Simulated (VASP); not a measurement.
# InAs(110): relaxation, ionisation energy and affinity, part 2 of 3

Aim: ionisation energy and electron affinity of InAs(110), from a slab and a bulk run lined up through core potentials.

VASP 6.6.1; PBE; plane waves and PAW (In, As).

So far. Step 3 (Relax the host again, on a new basis): The start already met the threshold, so nothing moved. Step 4 (Band edges of the bulk): The run ends at a pressure of -0.12 GPa.

## Step 5: Surface relaxation

System of this step: InAs(110). The cell holds 18 atoms: 9 In and 9 As. Cell: a = 4.395 Å, b = 6.216 Å, c = 33.581 Å, α = 90.0°, β = 90.0°, γ = 90.0°. It derives from InAs. 9 layers, cut at this functional's lattice. Vacuum lies along c.

All atoms relax at the fixed cell.

The input, INCAR:

```
SYSTEM = InAs
PREC = Normal
ENCUT = 320
EDIFF = 1E-05
NELM = 120
ISMEAR = 0
SIGMA = 0.03
LREAL = Auto
ALGO = Fast
GGA = PE
NBANDS = 54
LORBIT = 11
LWAVE = .FALSE.
LCHARG = .FALSE.
KPAR = 2
NCORE = 2
IBRION = 2
NSW = 60
ISIF = 2
EDIFFG = -0.03
POTIM = 0.4
MAXMIX = 40
IDIPOL = 3
LDIPOL = .TRUE.
DIPOL = 0.5 0.5 0.5
```

The input, POSCAR:

```
InAs
1.0
    4.3952931561      0.0000000000      0.0000000000
    0.0000000000      6.2158831920      0.0000000000
    0.0000000000      0.0000000000     33.5811726245
In As
9 9
Direct
    0.0000000000      0.0000000000      0.2382287300
    0.5000000000      0.5000000000      0.3036715500
    0.0000000000      0.0000000000      0.3691143600
    0.5000000000      0.5000000000      0.4345571800
    0.0000000000      0.0000000000      0.5000000000
    0.5000000000      0.5000000000      0.5654428200
    0.0000000000      0.0000000000      0.6308856400
    0.5000000000      0.5000000000      0.6963284500
    0.0000000000      0.0000000000      0.7617712700
    0.0000000000      0.7500000000      0.3036715500
    0.5000000000      0.2500000000      0.2382287300
    0.0000000000      0.7500000000      0.4345571800
    0.5000000000      0.2500000000      0.3691143600
    0.0000000000      0.7500000000      0.5654428200
    0.5000000000      0.2500000000      0.5000000000
    0.0000000000      0.7500000000      0.6963284500
    0.5000000000      0.2500000000      0.6308856400
    0.5000000000      0.2500000000      0.7617712700
```

The input, KPOINTS:

```
Automatic mesh
0
Gamma
6 4 1
0 0 0
```

Potentials, in the order of the species: In and As (PBE family, release 64).

Launch:

```bash
mpirun -np 4 vasp_std
```

Output:

```text
[banner, memory and clock lines left out]
running    4 mpi-ranks, on    1 nodes
 distrk:  each k-point on    2 cores,    2 groups
 distr:  one band on    2 cores,    1 groups

 POSCAR found type information on POSCAR InAs
 POSCAR found :  2 types and      18 ions
 LDA part: xc-table for (Slater+PW92), standard interpolation
 POSCAR, INCAR and KPOINTS ok, starting setup
 FFT: planning ... GRIDC
 FFT: planning ... GRID_SOFT
 FFT: planning ... GRID
 WAVECAR not read
 entering main loop
       N       E                     dE             d eps       ncg     rms          rms(c)
DAV:   1     0.301536728534E+03    0.30154E+03   -0.17206E+04  1312   0.662E+02
DAV:   2    -0.297351681028E+02   -0.33127E+03   -0.32035E+03  1726   0.139E+02
DAV:   3    -0.679411702010E+02   -0.38206E+02   -0.37769E+02  1576   0.496E+01
DAV:   4    -0.695518480217E+02   -0.16107E+01   -0.16050E+01  1664   0.117E+01
DAV:   5    -0.696082080918E+02   -0.56360E-01   -0.56335E-01  1658   0.209E+00    0.127E+01
RMM:   6    -0.668780948734E+02    0.27301E+01   -0.35150E+00  1296   0.373E+00    0.704E+00
RMM:   7    -0.665756012238E+02    0.30249E+00   -0.42180E+00  1296   0.387E+00    0.182E+00
RMM:   8    -0.665133538736E+02    0.62247E-01   -0.70544E-01  1296   0.214E+00    0.546E-01
RMM:   9    -0.664891166212E+02    0.24237E-01   -0.48200E-02  1322   0.706E-01    0.305E-01
RMM:  10    -0.664898751462E+02   -0.75853E-03   -0.18743E-02  1418   0.331E-01    0.241E-01
RMM:  11    -0.664913639600E+02   -0.14888E-02   -0.28570E-03  1305   0.152E-01    0.134E-01
RMM:  12    -0.664913866986E+02   -0.22739E-04   -0.18600E-03  1298   0.110E-01    0.363E-02
RMM:  13    -0.664920573170E+02   -0.67062E-03   -0.17076E-03  1316   0.840E-02    0.670E-02
RMM:  14    -0.664920117401E+02    0.45577E-04   -0.23490E-04  1301   0.425E-02    0.188E-02
RMM:  15    -0.664921306613E+02   -0.11892E-03   -0.10996E-04  1280   0.261E-02    0.973E-03
RMM:  16    -0.664921788869E+02   -0.48226E-04   -0.27403E-05   948   0.132E-02    0.103E-02
RMM:  17    -0.664922293564E+02   -0.50470E-04   -0.31680E-05   948   0.120E-02    0.436E-03
RMM:  18    -0.664922523251E+02   -0.22969E-04   -0.90305E-06   888   0.618E-03    0.380E-03
RMM:  19    -0.664922789062E+02   -0.26581E-04   -0.40048E-06   849   0.431E-03    0.230E-03
RMM:  20    -0.664923031854E+02   -0.24279E-04   -0.16134E-06   576   0.296E-03    0.160E-03
RMM:  21    -0.664923163868E+02   -0.13201E-04   -0.60230E-07   488   0.245E-03    0.130E-03
RMM:  22    -0.664923229625E+02   -0.65757E-05   -0.30965E-07   459   0.206E-03
   1 F= -.66492323E+02 E0= -.66492322E+02  d E =-.664923E+02
 curvature:   0.00 expect dE= 0.000E+00 dE for cont linesearch  0.000E+00
 trial: gam= 0.00000 g(F)=  0.274E+00 g(S)=  0.000E+00 ort = 0.000E+00 (trialstep = 0.100E+01)
 search vector abs. value=  0.274E+00
 bond charge predicted
       N       E                     dE             d eps       ncg     rms          rms(c)
DAV:   1    -0.667251317701E+02   -0.23282E+00   -0.24618E+00  1424   0.422E+00    0.534E-01
RMM:   2    -0.667386536003E+02   -0.13522E-01   -0.14870E-01  1298   0.989E-01    0.614E-01
RMM:   3    -0.667368909965E+02    0.17626E-02   -0.42455E-02  1296   0.529E-01    0.284E-01
RMM:   4    -0.667395375756E+02   -0.26466E-02   -0.95123E-03  1304   0.263E-01    0.182E-01
RMM:   5    -0.667382259660E+02    0.13116E-02   -0.38740E-03  1297   0.161E-01    0.453E-02
RMM:   6    -0.667383199864E+02   -0.94020E-04   -0.10368E-03  1333   0.806E-02    0.272E-02
RMM:   7    -0.667384171306E+02   -0.97144E-04   -0.28178E-04  1442   0.397E-02    0.816E-03
RMM:   8    -0.667384344963E+02   -0.17366E-04   -0.30759E-05  1005   0.148E-02    0.615E-03
RMM:   9    -0.667384440160E+02   -0.95197E-05   -0.89360E-06   886   0.766E-03
   2 F= -.66738444E+02 E0= -.66738444E+02  d E =-.246121E+00
[... from here on, the cycles between the ionic steps are left out ...]
   3 F= -.67150248E+02 E0= -.67150248E+02  d E =-.657925E+00
   4 F= -.67183416E+02 E0= -.67183416E+02  d E =-.691093E+00
   5 F= -.67442417E+02 E0= -.67442417E+02  d E =-.259002E+00
   6 F= -.67624190E+02 E0= -.67624190E+02  d E =-.440774E+00
   7 F= -.67625164E+02 E0= -.67625164E+02  d E =-.441748E+00
   8 F= -.67679337E+02 E0= -.67679337E+02  d E =-.541727E-01
   9 F= -.67679600E+02 E0= -.67679600E+02  d E =-.544362E-01
  10 F= -.67695036E+02 E0= -.67695036E+02  d E =-.154361E-01
  11 F= -.67702165E+02 E0= -.67702165E+02  d E =-.225651E-01
  12 F= -.67711219E+02 E0= -.67711219E+02  d E =-.905385E-02
  13 F= -.67712483E+02 E0= -.67712483E+02  d E =-.103174E-01
  14 F= -.67716253E+02 E0= -.67716253E+02  d E =-.377002E-02
  15 F= -.67716303E+02 E0= -.67716303E+02  d E =-.382032E-02
  16 F= -.67717809E+02 E0= -.67717809E+02  d E =-.150574E-02
  17 F= -.67718580E+02 E0= -.67718580E+02  d E =-.227684E-02
 curvature:  -6.46 expect dE=-0.357E-02 dE for cont linesearch -0.239E-04
 trial: gam= 0.76718 g(F)=  0.553E-03 g(S)=  0.000E+00 ort = 0.652E-04 (trialstep = 0.357E+01)
 search vector abs. value=  0.133E-02
 bond charge predicted
       N       E                     dE             d eps       ncg     rms          rms(c)
DAV:   1    -0.677186620114E+02   -0.90344E-04   -0.20290E-01  1314   0.131E+00    0.141E-01
RMM:   2    -0.677197035868E+02   -0.10416E-02   -0.12634E-02  1296   0.310E-01    0.752E-02
RMM:   3    -0.677198243203E+02   -0.12073E-03   -0.18938E-03  1310   0.130E-01    0.483E-02
RMM:   4    -0.677199057779E+02   -0.81458E-04   -0.31427E-04  1307   0.572E-02    0.278E-02
RMM:   5    -0.677199133936E+02   -0.76157E-05   -0.11614E-04  1296   0.321E-02    0.196E-02
RMM:   6    -0.677199191396E+02   -0.57460E-05   -0.25463E-05   965   0.155E-02
  18 F= -.67719919E+02 E0= -.67719919E+02  d E =-.133946E-02
 trial-energy change:   -0.001339  1 .order   -0.001331   -0.002149   -0.000513
 step:   4.6850(harm=  4.6850)  dis= 0.00863  next Energy=   -67.719991 (dE=-0.141E-02)
 reached required accuracy - stopping structural energy minimisation
```

Elapsed: 9.2 min, on 4 MPI ranks of AMD EPYC 7R43, shared host; peak memory 1 GiB; 37 min of CPU time.

Parts of OUTCAR (step 5):

```text
   k-points           NKPTS =     12   k-points in BZ     NKDIM =     12   number of bands    NBANDS=     54

   ENCUT  =  320.0 eV  23.52 Ry    4.85 a.u.   6.41  9.07 48.98*2*pi/ulx,y,z

   NELECT =      72.0000    total number of electrons

 dipolmoment           0.000000      0.000000     -0.000000 electrons x Angstroem

 E-fermi :  -0.3207

 k-point     1 :       0.0000    0.0000    0.0000
  band No.  band energies     occupation
    ...
     32      -0.7113      2.00000
     33      -0.6833      2.00000
     34      -0.6525      2.00000
     35      -0.5357      2.00000
     36      -0.4499      2.00000
     37      -0.1917      0.00000
     38       0.5476      0.00000
     39       1.0154      0.00000
     40       1.2695      0.00000
     41       1.3233      0.00000
    ...

  Total       -2.3694456     -1.3913439     -0.7408250      0.0000000      0.0000000      0.0000000
  in kB       -4.1378123     -2.4297329     -1.2937182      0.0000000      0.0000000      0.0000000
  external PRESSURE =      -2.6204211 kB  Pullay stress =       0.0000000 kB

 POSITION                                       TOTAL-FORCE (eV/Angst)
 -----------------------------------------------------------------------------------
      0.00000      0.34751      8.49069         0.000000      0.007966      0.007046
      2.19765      2.99991     10.06989         0.000000     -0.003425     -0.004589
      0.00000      6.16048     12.41963        -0.000000     -0.001673     -0.000011
      2.19765      3.05609     14.56051         0.000000     -0.012804      0.023318
      4.39529      6.18768     16.79059         0.000000     -0.013350      0.000000
      2.19765      3.05609     19.02066        -0.000000     -0.012804     -0.023318
      0.00000      6.16048     21.16154        -0.000000     -0.001673      0.000011
      2.19765      2.99991     23.51128         0.000000     -0.003425      0.004589
      0.00000      0.34751     25.09048         0.000000      0.007966     -0.007046
      0.00000      4.55794     10.23023         0.000000      0.012391     -0.000248
      2.19765      1.64640      7.72973        -0.000000      0.010083      0.023639
      0.00000      4.61266     14.60533         0.000000     -0.010574      0.000648
      2.19765      1.51149     12.34714         0.000000     -0.000821      0.016533
      4.39529      4.61266     18.97584         0.000000     -0.010574     -0.000648
      2.19765      1.52430     16.79059         0.000000      0.011066      0.000000
      4.39529      4.55794     23.35094         0.000000      0.012391      0.000248
      2.19765      1.51149     21.23403         0.000000     -0.000821     -0.016533
      2.19765      1.64640     25.85145         0.000000      0.010083     -0.023639
 -----------------------------------------------------------------------------------
    total drift:                                0.000000     -0.043768      0.000011

  FREE ENERGIE OF THE ION-ELECTRON SYSTEM (eV)
  ---------------------------------------------------
  free  energy   TOTEN  =       -67.7199191396 eV

  energy  without entropy=      -67.7199191396  energy(sigma->0) =      -67.71991914

 vacuum level on the upper side and lower side of the slab         4.389         4.389

[... 1 part as in an earlier step ...]

[... 15 further parts left out ...]
```

The gap is read on the k-mesh alone, so it is an upper bound where the band edges lie off the mesh. The run keeps the 4 symmetry operations of its start, so it cannot find a distortion of lower symmetry.

The steps of the relaxation:

| step | energy less that of the first step (eV) | largest force (eV/Å) |
| --- | --- | --- |
| 1 | 0.0000 | 1.3504 |
| 2 | -0.2461 | 1.1695 |
| 3 | -0.6579 | 0.7086 |
| 4 | -0.6911 | 0.8435 |
| 5 | -0.9501 | 0.6433 |
| 6 | -1.1319 | 0.4629 |
| 7 | -1.1328 | 0.4937 |
| 8 | -1.1870 | 0.1884 |
| 9 | -1.1873 | 0.2070 |
| 10 | -1.2027 | 0.1365 |
| 11 | -1.2098 | 0.1212 |
| 12 | -1.2189 | 0.0783 |
| 13 | -1.2202 | 0.0885 |
| 14 | -1.2239 | 0.0488 |
| 15 | -1.2240 | 0.0595 |
| 16 | -1.2255 | 0.0514 |
| 17 | -1.2263 | 0.0564 |
| 18 | -1.2276 | 0.0266 |

The atoms that moved most (Å):

| atom | dx | dy | dz | length |
| --- | --- | --- | --- | --- |
| In9 | 0.000 | 0.348 | -0.491 | 0.601 |
| In1 | 0.000 | 0.348 | 0.491 | 0.601 |
| As18 | 0.000 | 0.092 | 0.270 | 0.286 |
| As11 | 0.000 | 0.092 | -0.270 | 0.286 |
| In2 | 0.000 | -0.108 | -0.128 | 0.167 |
| In8 | 0.000 | -0.108 | 0.128 | 0.167 |
| As10 | 0.000 | -0.104 | 0.033 | 0.109 |
| As16 | 0.000 | -0.104 | -0.033 | 0.109 |

The relaxed structure:

```cif
data_structure
_symmetry_space_group_name_H-M 'P 1'
_symmetry_Int_Tables_number 1
_cell_length_a 4.3953
_cell_length_b 6.2159
_cell_length_c 33.5812
_cell_angle_alpha 90.000
_cell_angle_beta 90.000
_cell_angle_gamma 90.000
_cell_volume 917.46
loop_
_atom_site_label
_atom_site_type_symbol
_atom_site_fract_x
_atom_site_fract_y
_atom_site_fract_z
_atom_site_occupancy
In1 In 0.00000 0.05591 0.25284 1
In2 In 0.50000 0.48262 0.29987 1
In3 In 0.00000 0.99109 0.36984 1
In4 In 0.50000 0.49166 0.43359 1
In5 In 0.00000 0.99546 0.50000 1
In6 In 0.50000 0.49166 0.56641 1
In7 In 0.00000 0.99109 0.63016 1
In8 In 0.50000 0.48262 0.70013 1
In9 In 0.00000 0.05591 0.74716 1
As10 As 0.00000 0.73327 0.30464 1
As11 As 0.50000 0.26487 0.23018 1
As12 As 0.00000 0.74208 0.43493 1
As13 As 0.50000 0.24317 0.36768 1
As14 As 0.00000 0.74208 0.56507 1
As15 As 0.50000 0.24523 0.50000 1
As16 As 0.00000 0.73327 0.69536 1
As17 As 0.50000 0.24317 0.63232 1
As18 As 0.50000 0.26487 0.76982 1
```

Numbers from this step:

```yaml
electronic_cycles: 148
electrons: 72
free_energy_toten: -67.7199 eV
fermi_energy: -0.3207 eV
metallic: no
dipole_moment: 0, 0, 0 e·Å
gap_on_the_k_mesh: 0.2582 eV
least_direct_gap_on_the_k_mesh: 0.2582 eV
```

The run ended after 18 ionic steps, 1.228 eV below its first step, once the forces on the free atoms met EDIFFG = -0.03.

[end of part 2 of 3]

[Lines on the potential files, build, host, timing and source positions are cut from VASP's logs without a mark.]

[Logs are printed without paths, hosts, clocks, repeated set-up lines and the standing remarks that a program may print on its own settings, such as how far it seeks lower states.]

[Hosts, paths, dates, database ids (printed as entryN), source tags and the programs' standing remarks are cut or masked in the printed files.]

[Runs that stopped without an error message from VASP are left out.]

[In band tables of VASP the shares of atoms and orbitals are scaled to a sum of 1 inside the atoms' spheres.]
